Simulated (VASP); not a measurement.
Calculation: LDA (Ceperley-Alder, Perdew-Zunger), VASP's LDA PAW potentials (set 64) (plane waves; VASP 6.6.1).

Input for VASP

File KPOINTS:
```
Automatic mesh
0
Gamma
4 5 5
0 0 0
```

**KPOINTS_OPT**
```
k-points along high-symmetry lines
15
Line-mode
Reciprocal
  0.000000   0.000000   0.000000 ! GAMMA
  0.500000   0.500000   0.000000 ! S

  0.000000   0.000000   0.000000 ! GAMMA
  0.000000   0.000000   0.500000 ! Z

  0.000000   0.000000   0.000000 ! GAMMA
  0.500000   0.000000   0.000000 ! X

  0.000000   0.000000   0.000000 ! GAMMA
  0.000000   0.500000   0.000000 ! Y

  0.000000   0.000000   0.000000 ! GAMMA
  0.500000   0.000000   0.500000 ! U

  0.000000   0.000000   0.000000 ! GAMMA
  0.000000   0.500000   0.500000 ! T

  0.500000   0.500000   0.000000 ! S
  0.500000   0.500000   0.500000 ! R

  0.000000   0.000000   0.500000 ! Z
  0.500000   0.500000   0.500000 ! R
```

**INCAR**
```
NELM  =  100   ! most electronic steps
EDIFF  =  1E-6
PREC  =  Accurate
ALGO  =  Normal
LWAVE  =  .TRUE.
LCHARG  =  .FALSE.
ISIF  =  2   ! forces and stress, cell fixed
LASPH  =  .TRUE.
LMAXMIX  =  4   ! l cut-off of mixed one-centre charges
SYSTEM  =  Sn
LREAL  =  .FALSE.   ! projection in real space or not
SIGMA  =  0.05
ISMEAR  =  0   ! Gaussian
ENCUT  =  400   ! plane-wave cut-off (eV)
LORBIT  =  11   ! lm-projected
```

POSCAR:
```
Sn
1
    6.2502117216     0.0000000000     0.0000000000
    0.0000000000     4.6151140815     0.0000000000
    0.0000000000     0.0000000000     4.6544080869
Sn
4
Direct
  0.0007659136   0.0000000000   0.0000000000
  0.2492340864   0.0000000000   0.5000000000
  0.5007659136   0.5000000000   0.5000000000
  0.7492340864   0.5000000000   0.0000000000
```

POTCAR, in this order: Sn_d (LDA.64 set). Program: vasp_std.

What VASP printed:

File OSZICAR:
```
       N       E                     dE             d eps       ncg     rms          rms(c)
DAV:   1     0.509744819736E+03    0.50974E+03   -0.25434E+04  1782   0.215E+03
DAV:   2     0.487792639864E+02   -0.46097E+03   -0.45704E+03  1790   0.532E+02
DAV:   3    -0.154487266523E+02   -0.64228E+02   -0.63834E+02  2111   0.194E+02
DAV:   4    -0.180077537707E+02   -0.25590E+01   -0.25548E+01  1956   0.455E+01
DAV:   5    -0.180946459636E+02   -0.86892E-01   -0.86888E-01  2716   0.787E+00    0.477E+00
DAV:   6    -0.179143713465E+02    0.18027E+00   -0.94932E-02  2165   0.286E+00    0.274E+00
DAV:   7    -0.178234065339E+02    0.90965E-01   -0.16713E-01  1858   0.282E+00    0.213E-01
DAV:   8    -0.178249743310E+02   -0.15678E-02   -0.13758E-02  2193   0.112E+00    0.929E-02
DAV:   9    -0.178251564196E+02   -0.18209E-03   -0.47489E-04  2490   0.134E-01    0.286E-02
DAV:  10    -0.178251482929E+02    0.81267E-05   -0.50189E-05  2291   0.718E-02    0.871E-03
DAV:  11    -0.178251492879E+02   -0.99508E-06   -0.30267E-06  1545   0.125E-02
   1 F= -.17825149E+02 E0= -.17825143E+02  d E =-.122497E-04
       N       E                     dE             ncg
       N       E                     dE             ncg
       N       E                     dE             ncg
       N       E                     dE             ncg
       N       E                     dE             ncg
```

OUTCAR:
```
------------------------ aborting loop because EDIFF is reached ----------------------------------------
  FORCE on cell =-STRESS in cart. coord.  units (eV):
  Direction    XX          YY          ZZ          XY          YZ          ZX
  --------------------------------------------------------------------------------------
  Total        0.8872934      0.4581461      0.0099146      0.0000000      0.0000000      0.0000000
  in kB       10.5885433      5.4673006      0.1183164      0.0000000      0.0000000      0.0000000
  external PRESSURE =       5.3913867 kB  Pullay stress =       0.0000000 kB
  volume of cell :      134.26
      direct lattice vectors                 reciprocal lattice vectors
     6.250211722  0.000000000  0.000000000     0.159994580  0.000000000  0.000000000
     0.000000000  4.615114081  0.000000000     0.000000000  0.216679367  0.000000000
     0.000000000  0.000000000  4.654408087     0.000000000  0.000000000  0.214850091
 POSITION                                       TOTAL-FORCE (eV/Angst)
 -----------------------------------------------------------------------------------
      0.00479      0.00000      0.00000         0.001563     -0.000000      0.000000
      1.55777      0.00000      2.32720        -0.001563      0.000000     -0.000000
      3.12989      2.30756      2.32720         0.001563     -0.000000      0.000000
      4.68287      2.30756      0.00000        -0.001563      0.000000     -0.000000
 -----------------------------------------------------------------------------------
    total drift:                                0.000000     -0.000000      0.000000
  FREE ENERGIE OF THE ION-ELECTRON SYSTEM (eV)
  ---------------------------------------------------
  free  energy   TOTEN  =       -17.8251492879 eV

  energy  without entropy=      -17.8251370382  energy(sigma->0) =      -17.82514316

 total charge

# of ion       s       p       d       tot
------------------------------------------
    1        1.175   1.236   9.969  12.380
    2        1.175   1.236   9.969  12.380
    3        1.175   1.236   9.969  12.380
    4        1.175   1.236   9.969  12.380
--------------------------------------------------
tot          4.699   4.945  39.876  49.520
```
(Selected blocks of OUTCAR.)

The compound is Sn in the diamond structure, grey tin, stable below 13 °C. This periodic cell, without surfaces, stands for a strained (110) film: its in-plane edges are held at 6.250 Å and 4.615 Å, against 6.489 Å and 4.588 Å in the cubic crystal. The 4×5×5 mesh is coarse for grey tin, so the stress is only rough.
